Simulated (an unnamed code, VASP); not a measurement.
**Zr2Ta2CNO2F2 (Ta2CF2 MXene under Zr2NO2 MXene, AA): VASP beside the unnamed code**

Wanted: the spread between two codes on one cell, functional and k mesh. The structure shown is the end of the unnamed-code relaxation below.

Program: the unnamed code. Level of theory: plane waves, with VASP 6.6.1 beside it; PBEsol with D3(BJ). Results are calculated unless marked as measured.

### Step 1. Starting point

The cell holds 10 atoms: 2 F, 2 Ta, 1 C, 2 O, 2 Zr and 1 N. Cell: a = 3.196 Å, b = 3.196 Å, c = 55.610 Å, α = 90.0°, β = 90.0°, γ = 120.0°. Vacuum lies along c.

### Step 2. The unnamed code: relaxation, PBEsol with D3(BJ)

The unnamed code runs on its default PAW (the set named soft_2) files.

This run makes the geometry at which the two programs are then compared.

input.yaml

```yaml
crystal:
  lattice:
    - [3.22179, 0.0, 0.0]
    - [-1.610895, 2.7901519857, 0.0]
    - [0.0, 0.0, 55.6103526729]
  atoms:
    - { symbol: F, position: [0.3333333333, 0.6666666667, 0.3893159989] }
    - { symbol: Ta, position: [0.6666666667, 0.3333333333, 0.4067578915] }
    - { symbol: C, position: [0.0, 0.0, 0.4296479678] }
    - { symbol: Ta, position: [0.3333333333, 0.6666666667, 0.4525380442] }
    - { symbol: F, position: [0.6666666667, 0.3333333333, 0.4699799368] }
    - { symbol: O, position: [0.3333333333, 0.6666666667, 0.5203302738] }
    - { symbol: Zr, position: [0.6666666667, 0.3333333333, 0.542677939], spin: 1.0 }
    - { symbol: "N", position: [0.0, 0.0, 0.5655071374] }
    - { symbol: Zr, position: [0.3333333333, 0.6666666667, 0.5883363359], spin: 1.0 }
    - { symbol: O, position: [0.6666666667, 0.3333333333, 0.6106840011] }
  periodic: [true, true, false]
magnetization:
  spin_polarized: true
kpoints:
  mp_grid: { grid: [12, 12, 1] }
hamiltonian:
  xc: pbesol
  dispersion: d3bj
scf:
  occupations: { method: fermi_dirac, width: 0.05 }
  convergence: { dr2_threshold: 1.0e-09 }
relax:
  f_tol: 0.004
  max_steps: 90
  cell: {}
output:
  write_potential: true
  write_density: true
  volumetric_format: npy
```

Launch:

```sh
$ dft run input.yaml --threads 4 --pin off --max-ram 12288MiB --backend cpu --events-out ev --progress --plain --runs-dir out
```

Numbers of over 12 decimals in the logs are rounded to 6 here.

Log:

```text
Warning: relax.cell: scf.convergence.dr2_threshold = 1e-9 eV is looser than the 2.009033271e-10 eV advised for a relaxation that steers and ends on the stress (1e-10 eV for each atom of the cell: 10, times the square of relax.cell.stress_2d_tol = 0.05 N/m over 22.3 Å (the atoms' height at the walk's start and 5 Å past either face), 2.241e-2 GPa, over a crystal's default 0.05). What an SCF threshold leaves in a stress goes as its square root, and in the free energy as the threshold itself, and one threshold admits the most on a small cell: [figures from the program's tests cut] Set scf.convergence.dr2_threshold to 2.009033271e-10 eV or tighter. [rest of the remark cut]
Engine: dft, x86_64-unknown-linux-gnu
Pseudopotentials: kind: paw
Pseudopotential: F, paw, valence charge 7, recommended cutoff 420 eV (normal), F.paw
Pseudopotential: Ta, paw, valence charge 13, recommended cutoff 420 eV (normal), Ta.paw
Pseudopotential: C, paw, valence charge 4, recommended cutoff 420 eV (normal), C.paw
Pseudopotential: O, paw, valence charge 6, recommended cutoff 420 eV (normal), O.paw
Pseudopotential: Zr, paw, valence charge 12, recommended cutoff 420 eV (normal), Zr.paw
Pseudopotential: N, paw, valence charge 5, recommended cutoff 420 eV (normal), N.paw
Functional definition: PBEsol
  exchange = pbesol_x
  correlation = pbesol_c
Crystal: 10 atoms, lattice volume = 499.897 Å³
Basis set: ecut = 420 eV, 9929 PW (Γ), exchange–correlation on 48×48×750 points (8 copies of the dense FFT grid, shifted against one another)
Bands: 54, of which v1, the nominal top of the filled ones, is band 43 counted from 1 (42 counted from 0)
Symmetry: 6 space group operations
Space group: P3m1 (ITA 156), of the structure as read, at distance tolerance 7.9e-5 Å
Magnetic group: BNS 156.49 (UNI 1279), of the structure as read, at distance tolerance 7.9e-5 Å
k-points: 19 of 144 (time reversal used)
Non-local potential: F, projectors of the file, l = 0: 2, l = 1: 2, l = 2: 1
Non-local potential: Ta, projectors of the file, l = 0: 3, l = 1: 2, l = 2: 2, l = 3: 1
Non-local potential: C, projectors of the file, l = 0: 2, l = 1: 2, l = 2: 1
Non-local potential: O, projectors of the file, l = 0: 2, l = 1: 2, l = 2: 1
Non-local potential: Zr, projectors of the file, l = 0: 3, l = 1: 2, l = 2: 2, l = 3: 2
Non-local potential: N, projectors of the file, l = 0: 2, l = 1: 2, l = 2: 1
PAW form: soft (Blöchl's): semilocal exchange-correlation on the pseudo side does not see the compensation charge
PAW frozen core: F, regenerated for the run's functional, and the local potential with it (the file was generated under x = pbe(κ = 0.804, μ = 0.219515), c = pbe(β = 0.066725))
PAW frozen core: Ta, regenerated for the run's functional, and the local potential with it (the file was generated under x = pbe(κ = 0.804, μ = 0.219515), c = pbe(β = 0.066725))
PAW frozen core: C, regenerated for the run's functional, and the local potential with it (the file was generated under x = pbe(κ = 0.804, μ = 0.219515), c = pbe(β = 0.066725))
PAW frozen core: O, regenerated for the run's functional, and the local potential with it (the file was generated under x = pbe(κ = 0.804, μ = 0.219515), c = pbe(β = 0.066725))
PAW frozen core: Zr, regenerated for the run's functional, and the local potential with it (the file was generated under x = pbe(κ = 0.804, μ = 0.219515), c = pbe(β = 0.066725))
PAW frozen core: N, regenerated for the run's functional, and the local potential with it (the file was generated under x = pbe(κ = 0.804, μ = 0.219515), c = pbe(β = 0.066725))
PAW one-centre angular grid: F, 110 points (default); XC on 64 Gauss nodes
PAW one-centre angular grid: Ta, 590 points (default); XC on 64 Gauss nodes
PAW one-centre angular grid: C, 110 points (default); XC on 64 Gauss nodes
PAW one-centre angular grid: O, 110 points (default); XC on 64 Gauss nodes
PAW one-centre angular grid: Zr, 590 points (default); XC on 64 Gauss nodes
PAW one-centre angular grid: N, 110 points (default); XC on 64 Gauss nodes
Starting moments: Σ|m| = 2 μB on 2 of 10 sites
Initial wavefunctions: pseudopotential atomic-orbital guess
Functional: x = pbesol(κ = 0.804, μ = 0.123457), c = pbesol(β = 0.046)
[...]
basis re-selected at this cell: Δ(F+E_penalty+E_count) = +2.319e-4 eV, ΔP = -0.003 N/m vs the last step (what re-selecting the basis moved, of the pressure what is left beyond the Pulay correction that the steps carried, after the strain that the cell walked since its last selection, with what the two solves' SCF thresholds leave and, on support functions, any second-order correction that the steps lacked; it is no m [...]
WARN: The output density's exchange-correlation potential varies sharply where the density is thin. Do not read a vacuum level from v_tot or v_xc, or from such a field of the output density. On a cell that repeats whose density bears no net charge and no dipole along the vacuum's axis use v_es (v_loc + v_h of the components); under efield.dipole_correction with no amplitude use v_es + v_field, which holds any externa [...]
SCF converged after 4 iterations
Magnetization: 0.0000 μB (42.5000 up, 42.5000 down)
Absolute magnetization: 0.0000 μB (∫|ρ↑−ρ↓|, with the PAW one-centre terms)
Spin contamination: 0.0000 ħ² per cell (⟨S²⟩ above its minimum at these occupations)
Per-site moments (μB) at R_I (Å): [(-4.6121864818488575e-9, 0.948541), (-2.574535572899518e-10, 0.879645), (2.0877954764757387e-8, 0.879645), (-7.952744022387317e-9, 0.882534), (-9.384546243536337e-10, 0.926430), (2.325677020308103e-8, 0.867289), (8.559966460078157e-9, 0.867289), (-1.908628476271779e-8, 0.938541), (1.0379070759301017e-8, 0.863263), (2.9342077148112962e-8, 0.863263)]
Free energy (F): -31230.879085 eV
Harris-Foulkes:  -31230.879085 eV  (|F-HF|=8.26e-10)
Internal energy: -31230.854050 eV  (E = F + TS)
E sigma→0 (E₀):  -31230.866567 eV
Entropy (-TS):   -0.025035 eV (-2.503 meV/atom)
Fermi energy:    -4.351173 eV
--- Per-component energies (eV) ---
  E_band       = -2076.786829
  E_kinetic    = 2396.725214
  E_local      = -715322.606434  (includes V_loc(G=0)·N_el)
  E_nonlocal   = 509.703450
  E_hartree    = 356141.586421
  E_xc         = -1172.337207
  E_vxc        = -1322.974050  (∫ρ·V_xc dr)
  E_paw        = -23253.868836  (= ΣΔE_a)
  E_vpaw       = -620.816031  (= ΣTr[D̂ρ^β])
  E_aug_tail   = 0.009352  (compensation charges beyond the density's cutoff)
  E_ewald      = 349471.347139
  E_disp       = -2.376543  (pairwise vdW)
  E_core_change = 0.963394  (= ΣΔE_core)
  E_smearing   = -0.025035  (= −TS)
  E_closure    = 0.000000  (closes the sum)
  Σ components = -31230.879085   (vs F -31230.879085, Δ=0.00e0)
--- Forces (eV/Å), atoms counted from 1 ---
  atom   1  F      0.00000000    -0.00000000     0.00021609
  atom   2  Ta    -0.00000000     0.00000000    -0.00024302
  atom   3  C     -0.00000000    -0.00000000    -0.00002533
  atom   4  Ta     0.00000000    -0.00000000     0.00006984
  atom   5  F      0.00000000     0.00000000     0.00002730
  atom   6  O     -0.00000000    -0.00000000    -0.00006768
  atom   7  Zr    -0.00000000    -0.00000000     0.00006364
  atom   8  N     -0.00000000    -0.00000000     0.00003182
  atom   9  Zr     0.00000000     0.00000000     0.00007310
  atom  10  O      0.00000000     0.00000000    -0.00012824
  max |Σ_I F_I| component: 1.75e-5 eV/Å
--- 2D stress c σ (N/m, compression-positive) ---
       -0.003246       0.000000       0.000000
        0.000000      -0.003246      -0.000000
        0.000000      -0.000000      -0.000000
  P = ½ c Tr σ = -0.0032 N/m
--- Band table (eV; the first three rows and the last of 38) ---
  k-point 0 ↑: bands = [... 39 lower, -7.4462, -6.1761, -6.1761, -4.7611, -3.8371, -3.8371, -3.7830, -3.4401, ... 7 higher]
  k-point 1 ↑: bands = [... 39 lower, -7.6028, -6.3848, -6.0081, -4.7321, -3.9521, -3.6090, -3.5635, -3.3315, ... 7 higher]
  k-point 2 ↑: bands = [... 39 lower, -7.6340, -6.8472, -5.5381, -4.6824, -4.3642, -3.3653, -3.1967, -3.1063, ... 7 higher]
  k-point 18 ↓: bands = [... 39 lower, -8.4800, -5.4794, -5.0332, -4.9364, -3.3665, -2.7567, -2.7056, -2.1583, ... 7 higher]
  the weakly bound empty levels are not read free of the cell's end (no_gap_told)
--- Relaxed structure (13 steps of the walk, 13 accepted, 2 SCFs on fresh bases) ---
  F+E_penalty+E_count = -31230.87908469 eV   max|allowed force component| = 2.448e-4 eV/Å   (the final SCF, on the basis selected at the relaxed cell)
  cell:  # Å, volume = 491.8613 Å³
    - [3.195790, -1.9244114380778033e-18, 0]
    - [-1.597895, 2.767635, 0]
    - [0, 0, 55.6103526729]
  atoms:
    - { symbol: F, position: [0.333333, 0.666667, 0.394120] }
    - { symbol: Ta, position: [0.666667, 0.333333, 0.418798] }
    - { symbol: C, position: [0, 0, 0.438024] }
    - { symbol: Ta, position: [0.333333, 0.666667, 0.457499] }
    - { symbol: F, position: [0.666667, 0.333333, 0.480526] }
    - { symbol: O, position: [0.333333, 0.666667, 0.515299] }
    - { symbol: Zr, position: [0.666667, 0.333333, 0.533427] }
    - { symbol: N, position: [0, 0, 0.557367] }
    - { symbol: Zr, position: [0.333333, 0.666667, 0.581479] }
    - { symbol: O, position: [0.666667, 0.333333, 0.599237] }
```

It took 12 min on 4 threads of Intel Xeon Platinum 8375C at 2.90GHz (Ice Lake), shared host; peak memory 1.6 GiB.

[end of part 1 of 2]

[Lines on the potential files, build, host, timing and source positions are cut from VASP's logs without a mark.]

[Logs are printed without paths, hosts, clocks, repeated set-up lines and the standing remarks that a program may print on its own settings, such as how far it seeks lower states.]

[Hosts, paths, dates, database ids (printed as entryN), source tags and the programs' standing remarks are cut or masked in the printed files.]

[VASP runs that did not converge can be left out without a line of their own.]
